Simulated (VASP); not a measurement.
All values below come from r2SCAN meta-GGA, VASP's PBE PAW potentials (set 64) (plane waves; VASP).

Input for VASP

INCAR:
```
SYSTEM=KNbO3
PREC=Accurate; ENCUT=520; LREAL=.False.
LASPH=.True.; NBANDS=72
EDIFF=1E-7; NELM=100; ALGO=Normal
LMAXMIX=4; LMIXTAU=.True.
ISMEAR=0; SIGMA=0.01
METAGGA=R2SCAN
LWAVE=.False.; LCHARG=.False.; NEDOS=1001
LOPTICS=.True.; LPEAD=.True.; CSHIFT=0.1
```

POSCAR:
```
KNbO3
1
    3.9693581577     0.0000000000     0.0000000000
    0.0000000000     2.8557952070     2.8689112683
    0.0000000000    -2.8557952070     2.8689112683
K Nb O
1 1 3
Direct
  0.5000000000   0.5122800646   0.5122800646
  0.0000000000   0.9978128881   0.9978128881
  0.0000000000   0.5354530715   0.0286716124
  0.0000000000   0.0286716124   0.5354530715
  0.5000000000   0.0337923635   0.0337923635
```

### KPOINTS
```
Automatic mesh
0
Gamma
7 7 7
0 0 0
```

POTCAR, in this order: K_sv Nb_sv O (PBE.64 set). Program: vasp_std.

The run wrote:

File OUTCAR:
```
 ion  position               nearest neighbor table
   1  0.500  0.512  0.512-   5 2.75   4 2.79   3 2.79   3 2.79   4 2.79   5 2.86   5 2.86   4 2.88
                             3 2.88   4 2.88   3 2.88   2 3.42   2 3.42
   2  0.000  0.998  0.998-   3 1.88   4 1.88   5 2.00   5 2.00   3 2.18   4 2.18   1 3.42   1 3.42
  LATTYP: Found a base centered orthorhombic cell.
 ALAT       =     5.7115904140
 B/A-ratio  =     1.0045927878
 C/A-ratio  =     0.6949654772
 Subroutine PRICEL returns:
 Original cell was already a primitive cell.
 Subroutine GETGRP returns: Found  4 space group operations
The static configuration has the point symmetry C_2v.
The dynamic configuration has the point symmetry C_2v.
 Subroutine INISYM returns: Found  4 space group operations
 Subroutine IBZKPT returns following result:
 Found     64 irreducible k-points:

 Following reciprocal coordinates:
            Coordinates               Weight
  0.000000  0.000000  0.000000      1.000000
  0.142857  0.000000  0.000000      2.000000
  0.285714  0.000000  0.000000      2.000000
  0.428571  0.000000  0.000000      2.000000
  0.000000  0.142857  0.000000      4.000000
  0.142857  0.142857  0.000000      8.000000
  0.285714  0.142857  0.000000      8.000000
  0.428571  0.142857  0.000000      8.000000
  0.000000  0.285714  0.000000      4.000000
  0.142857  0.285714  0.000000      8.000000
  0.285714  0.285714  0.000000      8.000000
  0.428571  0.285714  0.000000      8.000000
  0.000000  0.428571 -0.000000      4.000000
  0.142857  0.428571 -0.000000      8.000000
  0.285714  0.428571 -0.000000      8.000000
  0.428571  0.428571 -0.000000      8.000000
  0.000000  0.142857  0.142857      2.000000
  0.142857  0.142857  0.142857      4.000000
  0.285714  0.142857  0.142857      4.000000
  0.428571  0.142857  0.142857      4.000000
  0.000000  0.285714  0.142857      4.000000
  0.142857  0.285714  0.142857      8.000000
  0.285714  0.285714  0.142857      8.000000
  0.428571  0.285714  0.142857      8.000000
  0.000000  0.428571  0.142857      4.000000
  0.142857  0.428571  0.142857      8.000000
  0.285714  0.428571  0.142857      8.000000
  0.428571  0.428571  0.142857      8.000000
  0.000000 -0.428571  0.142857      4.000000
  0.142857 -0.428571  0.142857      8.000000
  0.285714 -0.428571  0.142857      8.000000
  0.428571 -0.428571  0.142857      8.000000
  0.000000 -0.285714  0.142857      4.000000
  0.142857 -0.285714  0.142857      8.000000
  0.285714 -0.285714  0.142857      8.000000
  0.428571 -0.285714  0.142857      8.000000
  0.000000 -0.142857  0.142857      2.000000
  0.142857 -0.142857  0.142857      4.000000
  0.285714 -0.142857  0.142857      4.000000
  0.428571 -0.142857  0.142857      4.000000
 Subroutine IBZKPT_HF returns following result:
   k-points           NKPTS =     64   k-points in BZ     NKDIM =     64   number of bands    NBANDS=     72
   number of dos      NEDOS =   1001   number of ions     NIONS =      5
   total plane-waves  NPLWV =  27000
   dimension x,y,z NGX =    30 NGY =   30 NGZ =   30
   dimension x,y,z NGXF=    60 NGYF=   60 NGZF=   60
   ions per type =               1   1   3
   PREC   = accura    normal or accurate (medium, high low for compatibility)
   ISTART =      0    job   : 0-new  1-cont  2-samecut
   ICHARG =      2    charge: 1-file 2-atom 10-const
   ISPIN  =      1    spin polarized calculation?
   LNONCOLLINEAR =      F non collinear calculations
   LSORBIT =      F    spin-orbit coupling
   INIWAV =      1    electr: 0-lowe 1-rand  2-diag
   ENCUT  =  520.0 eV  38.22 Ry    6.18 a.u.   7.38  7.53  7.53*2*pi/ulx,y,z
   NELM   =    100;   NELMIN=  2; NELMDL= -5     # of ELM steps
...
```

OSZICAR:
```
       N       E                     dE             d eps       ncg     rms          rms(c)
DAV:   1     0.361786098344E+03    0.36179E+03   -0.17665E+04  9216   0.570E+02
DAV:   2    -0.645226330587E+02   -0.42631E+03   -0.38544E+03  9768   0.218E+02
DAV:   3    -0.850394089845E+02   -0.20517E+02   -0.19921E+02 13984   0.505E+01
DAV:   4    -0.861702646470E+02   -0.11309E+01   -0.11201E+01 13344   0.865E+00
DAV:   5    -0.861831412358E+02   -0.12877E-01   -0.12874E-01 11280   0.103E+00    0.198E+01
DAV:   6    -0.643724493663E+02    0.21811E+02   -0.69956E+00 14544   0.177E+01    0.514E+00
DAV:   7    -0.620703231004E+02    0.23021E+01   -0.15620E+00 10360   0.463E+00    0.308E+00
DAV:   8    -0.657778319798E+02   -0.37075E+01   -0.60484E-01  9752   0.317E+00    0.131E+00
DAV:   9    -0.625723667509E+02    0.32055E+01   -0.40899E-01  9464   0.261E+00    0.503E-01
DAV:  10    -0.627331156369E+02   -0.16075E+00   -0.35149E-02 10640   0.797E-01    0.327E-01
DAV:  11    -0.627394577813E+02   -0.63421E-02   -0.39179E-03 10064   0.292E-01    0.121E-01
DAV:  12    -0.627847143946E+02   -0.45257E-01   -0.19566E-02  9824   0.574E-01    0.947E-02
DAV:  13    -0.627882253377E+02   -0.35109E-02   -0.25837E-03 10208   0.207E-01    0.521E-02
DAV:  14    -0.627876839359E+02    0.54140E-03   -0.57161E-04 10416   0.101E-01    0.376E-02
DAV:  15    -0.627883217128E+02   -0.63778E-03   -0.24234E-04 10160   0.658E-02    0.127E-02
DAV:  16    -0.627883942091E+02   -0.72496E-04   -0.54769E-05 10808   0.305E-02    0.921E-03
DAV:  17    -0.627884641681E+02   -0.69959E-04   -0.17144E-05 10272   0.152E-02    0.447E-03
DAV:  18    -0.627884611675E+02    0.30005E-05   -0.47440E-07 13648   0.280E-03    0.330E-03
DAV:  19    -0.627884785004E+02   -0.17333E-04   -0.40514E-06 10112   0.878E-03    0.127E-03
DAV:  20    -0.627884784884E+02    0.12005E-07   -0.30643E-07 12376   0.171E-03
   1 F= -.62788478E+02 E0= -.62788478E+02  d E =-.945324E-42
 imaginary and real dielectric function
```

**OUTCAR**
```
------------------------ aborting loop because EDIFF is reached ----------------------------------------
  FORCE on cell =-STRESS in cart. coord.  units (eV):
  Direction    XX          YY          ZZ          XY          YZ          ZX
  --------------------------------------------------------------------------------------
  Total       -0.0433334      0.0307823      0.0222165      0.0000000      0.0000000      0.0000000
  in kB       -1.0674276      0.7582594      0.5472583      0.0000000      0.0000000      0.0000000
  external PRESSURE =       0.0793634 kB  Pullay stress =       0.0000000 kB
  volume of cell :       65.04
      direct lattice vectors                 reciprocal lattice vectors
     3.969358158  0.000000000  0.000000000     0.251929899  0.000000000  0.000000000
     0.000000000  2.855795207  2.868911268     0.000000000  0.175082583  0.174282142
     0.000000000 -2.855795207  2.868911268     0.000000000 -0.175082583  0.174282142
 POSITION                                       TOTAL-FORCE (eV/Angst)
 -----------------------------------------------------------------------------------
      1.98468      0.00000      2.93937         0.000000     -0.000000      0.002992
      0.00000      0.00000      5.72527         0.000000     -0.000000      0.002274
      0.00000      1.44726      1.61842         0.000000      0.003525     -0.002692
      0.00000     -1.44726      1.61842         0.000000     -0.003525     -0.002692
      1.98468      0.00000      0.19389         0.000000     -0.000000      0.000119
 -----------------------------------------------------------------------------------
    total drift:                                0.000000     -0.000001     -0.001348
  FREE ENERGIE OF THE ION-ELECTRON SYSTEM (eV)
  ---------------------------------------------------
  free  energy   TOTEN  =       -62.7884784884 eV

  energy  without entropy=      -62.7884784884  energy(sigma->0) =      -62.78847849

 plasma frequency squared (from intraband transitions) (eV^2)
  --------------------------------------------------------------------------------------
       0.000       0.000       0.000
       0.000       0.000       0.000
       0.000       0.000       0.000

 plasma frequency squared (from interband transitions, int dw w eps(2)(w)) (eV^2)
  --------------------------------------------------------------------------------------
     654.511       0.000       0.000       0.000       0.000       0.000
       0.000       0.000     653.367       0.000       0.000       0.000
       0.000       0.000       0.000       0.000     653.542       0.000
```
(Selected blocks of OUTCAR.)

**OUTCAR**
```
 val. band max:        2.7227195677   @ k =   0.4286   0.4286   0.4286

 cond. band min:       5.2575671558   @ k =   0.0000   0.0000   0.0000


 Fermi energy:         2.8160661422

 k-point     1 :       0.0000    0.0000    0.0000
  band No.  band energies     occupation
      1     -53.6852      2.00000
      2     -29.1094      2.00000
      3     -29.0694      2.00000
      4     -28.9952      2.00000
      5     -25.6818      2.00000
      6     -15.2910      2.00000
      7     -14.8685      2.00000
      8     -14.8376      2.00000
      9      -8.4610      2.00000
     10      -8.4603      2.00000
     11      -8.4487      2.00000
     12       0.5378      2.00000
     13       0.5557      2.00000
     14       0.5910      2.00000
     15       1.1982      2.00000
     16       1.4005      2.00000
     17       1.5918      2.00000
     18       1.6013      2.00000
     19       1.7679      2.00000
     20       1.8970      2.00000
     21       5.2576      0.00000
     22       5.6396      0.00000
     23       5.7094      0.00000
     24       8.9108      0.00000
     25       8.9255      0.00000
     26      10.1641      0.00000
     27      11.3704      0.00000
     28      11.5054      0.00000
     29      14.5347      0.00000
     30      14.5844      0.00000
     31      14.5934      0.00000
     32      19.0288      0.00000
     33      20.1440      0.00000
     34      20.3648      0.00000
     35      20.5369      0.00000
     36      23.7627      0.00000
     37      23.7662      0.00000
     38      24.5023      0.00000
     39      26.0612      0.00000
     40      26.2437      0.00000
     41      26.7236      0.00000
     42      27.6622      0.00000
     43      28.0471      0.00000
     44      28.4495      0.00000
     45      29.5888      0.00000
     46      29.7170      0.00000
     47      30.0869      0.00000
     48      32.3688      0.00000
     49      32.6854      0.00000
     50      32.7144      0.00000
     51      35.7005      0.00000
...
```

The structure comes from a computed database's KNbO3 entry (Amm2); how it stands against other phases isn't given here. It was relaxed first.
